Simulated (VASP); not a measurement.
All values below come from HSE06 screened hybrid, VASP's PBE PAW potentials (set 64) (plane waves; VASP 6.6.1).

The input files of a VASP run:

KPOINTS_OPT:
```
named points and PBE's band edges
8
Reciprocal
  0.000000   0.000000   0.000000 1 ! GAMMA
  0.500000   0.000000   0.500000 1 ! X
  0.500000   0.500000   0.500000 1 ! L
  0.500000   0.250000   0.750000 1 ! W
  0.375000   0.375000   0.750000 1 ! K
  0.625000   0.250000   0.625000 1 ! U
  0.035710   0.035710   0.035710 1 ! near an edge
  0.464290   0.000000   0.464290 1 ! near an edge
```

### INCAR
```
AEXX=0.25
ALGO=Normal
EDIFF=1E-6
ENCUT=520
GGA=PE
HFSCREEN=0.2
ISIF=2
ISMEAR=0
ISYM=3
LASPH=T
LCHARG=F
LHFCALC=T
LREAL=F
LWAVE=F
NELM=60
PREC=Accurate
PRECFOCK=Fast
SIGMA=0.05
SYSTEM=Mg2Si
```

### POSCAR
```
Mg2Si
6.3595950
  0.0000000000   0.5000000021   0.5000000021
  0.5000000021   0.0000000000   0.5000000021
  0.5000000021   0.5000000021   0.0000000000
Mg Si
2 1
Cartesian
  0.2500000011   0.2500000011   0.2500000011
  0.7500000032   0.7500000032   0.7500000032
  0.0000000000   0.5000000021   0.5000000021
```

**KPOINTS**
```
Automatic
0
gamma
  4 4 4
```

POTCAR, in this order: Mg Si (PBE.64 set). Program: vasp_std. Read from the step before: WAVECAR.

Output

OUTCAR:
```
 ion  position               nearest neighbor table
   1  0.250  0.250  0.250-   3 2.75   3 2.75   3 2.75   3 2.75   2 3.18   2 3.18   2 3.18   2 3.18
                             2 3.18   2 3.18
   2  0.750  0.750  0.750-   3 2.75   3 2.75   3 2.75   3 2.75   1 3.18   1 3.18   1 3.18   1 3.18
                             1 3.18   1 3.18
   3  0.000  0.000  0.000-   2 2.75   2 2.75   2 2.75   1 2.75   1 2.75   1 2.75   2 2.75   1 2.75
  LATTYP: Found a face centered cubic cell.
 ALAT       =     6.3595950272
 Subroutine PRICEL returns:
 Original cell was already a primitive cell.
 Subroutine GETGRP returns: Found 48 space group operations
The static configuration has the point symmetry O_h .
The dynamic configuration has the point symmetry O_h .
 Subroutine INISYM returns: Found 48 space group operations
 Subroutine IBZKPT returns following result:
 Found      8 irreducible k-points:

 Following reciprocal coordinates:
            Coordinates               Weight
  0.000000  0.000000  0.000000      1.000000
  0.250000  0.000000  0.000000      8.000000
  0.500000  0.000000  0.000000      4.000000
  0.250000  0.250000  0.000000      6.000000
  0.500000  0.250000  0.000000     24.000000
 -0.250000  0.250000  0.000000     12.000000
...
```

OSZICAR:
```
       N       E                     dE             d eps       ncg     rms          rms(c)
DAV:   1    -0.976421765733E+01   -0.97642E+01   -0.38107E-01   128   0.454E+00    0.243E+00
DAV:   2    -0.976654849288E+01   -0.23308E-02   -0.87579E-03   136   0.830E-01    0.158E+00
DAV:   3    -0.976619517892E+01    0.35331E-03   -0.21726E-04   152   0.120E-01    0.944E-01
DAV:   4    -0.976605842608E+01    0.13675E-03   -0.77163E-05   144   0.550E-02    0.551E-01
DAV:   5    -0.976601142499E+01    0.47001E-04   -0.24060E-05   144   0.330E-02    0.316E-01
DAV:   6    -0.976599471866E+01    0.16706E-04   -0.56824E-06   136   0.173E-02    0.181E-01
DAV:   7    -0.976598851910E+01    0.61996E-05   -0.16323E-06    96   0.964E-03    0.105E-01
DAV:   8    -0.976598606538E+01    0.24537E-05   -0.80931E-07    64   0.745E-03    0.592E-02
DAV:   9    -0.976598534837E+01    0.71701E-06   -0.33144E-07    64   0.506E-03
   1 F= -.97659853E+01 E0= -.97659853E+01  d E =-.655934E-13
```

File OUTCAR:
```
------------------------ aborting loop because EDIFF is reached ----------------------------------------
  FORCE on cell =-STRESS in cart. coord.  units (eV):
  Direction    XX          YY          ZZ          XY          YZ          ZX
  --------------------------------------------------------------------------------------
  Total       -0.3315789     -0.3315789     -0.3315789      0.0000000     -0.0000000      0.0000000
  in kB       -8.2616934     -8.2616934     -8.2616934      0.0000000     -0.0000000      0.0000000
  external PRESSURE =      -8.2616934 kB  Pullay stress =       0.0000000 kB
  volume of cell :       64.30
      direct lattice vectors                 reciprocal lattice vectors
     0.000000000  3.179797514  3.179797514    -0.157242717  0.157242717  0.157242717
     3.179797514  0.000000000  3.179797514     0.157242717 -0.157242717  0.157242717
     3.179797514  3.179797514  0.000000000     0.157242717  0.157242717 -0.157242717
  FREE ENERGIE OF THE ION-ELECTRON SYSTEM (eV)
  ---------------------------------------------------
  free  energy   TOTEN  =        -9.7659853484 eV

  energy  without entropy=       -9.7659853484  energy(sigma->0) =       -9.76598535

  exchange ACFDT corr.  =         0.00000000  see jH, gK, PRB 81, 115126
```
(Selected blocks of OUTCAR.)

### stdout
```
...
 POSCAR found :  2 types and       3 ions
 Reading from existing POTCAR
 Reading from existing POTCAR
 LDA part: xc-table for (Slater+PW92), standard interpolation
 found WAVECAR, reading the header
 POSCAR, INCAR and KPOINTS ok, starting setup
 reading WAVECAR
 the WAVECAR file was read successfully
 initial charge from wavefunction
 entering main loop
       N       E                     dE             d eps       ncg     rms          rms(c)
DAV:   1    -0.976421765733E+01   -0.97642E+01   -0.38107E-01   128   0.454E+00    0.243E+00
DAV:   2    -0.976654849288E+01   -0.23308E-02   -0.87579E-03   136   0.830E-01    0.158E+00
DAV:   3    -0.976619517892E+01    0.35331E-03   -0.21726E-04   152   0.120E-01    0.944E-01
DAV:   4    -0.976605842608E+01    0.13675E-03   -0.77163E-05   144   0.550E-02    0.551E-01
DAV:   5    -0.976601142499E+01    0.47001E-04   -0.24060E-05   144   0.330E-02    0.316E-01
DAV:   6    -0.976599471866E+01    0.16706E-04   -0.56824E-06   136   0.173E-02    0.181E-01
DAV:   7    -0.976598851910E+01    0.61996E-05   -0.16323E-06    96   0.964E-03    0.105E-01
DAV:   8    -0.976598606538E+01    0.24537E-05   -0.80931E-07    64   0.745E-03    0.592E-02
DAV:   9    -0.976598534837E+01    0.71701E-06   -0.33144E-07    64   0.506E-03
   1 F= -.97659853E+01 E0= -.97659853E+01  d E =-.655934E-13
 Start KPOINTS_OPT (optional k-point list driver)
k-point batch [1-8\8]

 -----------------------------------------------------------------------------
|                     _     ____    _    _    _____     _                     |
|                    | |   |  _ \  | |  | |  / ____|   | |                    |
|                    | |   | |_) | | |  | | | |  __    | |                    |
|                    |_|   |  _ <  | |  | | | | |_ |   |_|                    |
|                     _    | |_) | | |__| | | |__| |    _                     |
|                    (_)   |____/   \____/   \_____|   (_)                    |
|                                                                             |
|                                                                             |
|     internal error in CHECK_GEN_LAYOUT: G-vectors changed at ik:12 old:     |
|     1744 new: 1740                                                          |
|                                                                             |
|     If you are not a developer, you should not encounter this problem.      |
|     Please submit a bug report.                                             |
|                                                                             |
 -----------------------------------------------------------------------------
```

VASP stops with an error: internal error in CHECK_GEN_LAYOUT: G-vectors changed at ik:12 old: 1744 new: 1740 If you are not a developer, you should not encounter this problem. Please submit a bug report.

The compound is Mg2Si in the antifluorite structure. It was relaxed first with PBE, not with HSE06, so a pressure remains here. The k-mesh is coarse (spacing up to 0.43 per Å, 2π included), so the numbers may not be converged in it.
